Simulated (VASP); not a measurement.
Bulk AlP (zinc blende), strained as in a (001) film but without vacuum. The strain is along one in-plane face diagonal of the cubic cell, with the other in-plane diagonal held at its unstrained length, and the normal axis and ions relaxed with LDA. Gaps from mBJ in VASP (PAW), over mesh and path in the film cell's folded zone.

```
strain (%)  gap (eV)
----------  --------
-1             2.296
+1             2.293
```

Take the line through the two rows and predict the gap at +2 %.

The slope is about -0.002 eV per cent, which gives 2.295 + (-0.002)(+2) = 2.29 eV. The run gave 2.21 eV, -0.08 eV from the line, so the dependence isn't linear over this range; strain of either sign splits the degenerate band edges of the cubic crystal, which tends to narrow the gap both ways, and a line drawn across zero strain hides this.

The compound is AlP in the zinc blende structure.
